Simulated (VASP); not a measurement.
HfGe: single point with PBE0(alpha)

Crystal: HfGe.

```
CELL_PARAMETERS angstrom
3.21967 0.00000 0.00000
0.00000 3.21967 0.00000
0.00000 0.00000 4.10843
ATOMIC_POSITIONS crystal
Hf 0.50000 0.50000 0.00000
Ge 0.00000 0.00000 0.00000
```

The cell was built by a generator and needn't be a form met in nature.

```
Program                            : VASP 6.6.1
Task                               : single point
Functional                         : PBE0(alpha)
Potentials or basis                : VASP PAW PBE potentials, release 64 (Hf_pv, Ge_d)
Cutoff                             : 520 eV
k mesh                             : 4 × 4 × 4
Occupations                        : fermi-dirac, width 0.05 eV
Spin                               : no spin polarisation
Share of exact exchange            : 0.1
Grid for exact exchange (PRECFOCK) : Fast
Exchange at q = 0                  : truncated
Further INCAR settings             : ALGO = Normal; EDIFF = 1e-06; NBANDS = 19
```

```json
{
  "Pressure": "60.3 GPa",
  "Band gap on the k mesh": "none (metal or under the smearing width)"
}
```

Stress tensor (GPa, compression positive):
```
91.26  0.00  0.00
 0.00 91.26  0.00
 0.00  0.00 -1.71
```

Levels at points of the mesh, in eV from the Fermi level:
```tsv
k point	band 9	band 10	band 11	band 12	band 13	band 14	band 15	band 16
(0.00, 0.00, 0.00)	-11.50	-1.74	-1.52	0.01	3.93	4.04	4.04	4.54
(0.50, 0.00, 0.00)	-7.25	-6.00	-2.23	-2.15	0.33	4.53	5.91	6.24
(0.50, 0.50, 0.00)	-9.32	-0.73	-0.73	1.15	1.15	1.46	3.09	7.18
(0.00, 0.00, 0.50)	-11.10	-3.72	-1.63	3.27	3.43	3.43	3.95	4.92
(0.50, 0.00, 0.50)	-6.72	-5.63	-3.87	-2.15	2.06	3.96	4.08	6.36
(0.50, 0.50, 0.50)	-9.10	-0.44	-0.44	0.26	0.26	0.91	4.59	6.29
```

It took 21 min on 1 thread of AMD EPYC 7571 (shared host), peak memory 0.13 GiB.

Caveat: the k mesh is coarse (spacing up to 0.49 Å⁻¹), so the values aren't converged, least of all with exact exchange; the pressure on the cell as given is tens of GPa; the PAW data sets were made with another functional, which shifts forces and pressure a little. Spin-orbit coupling is left out, which matters for the levels of Hf.
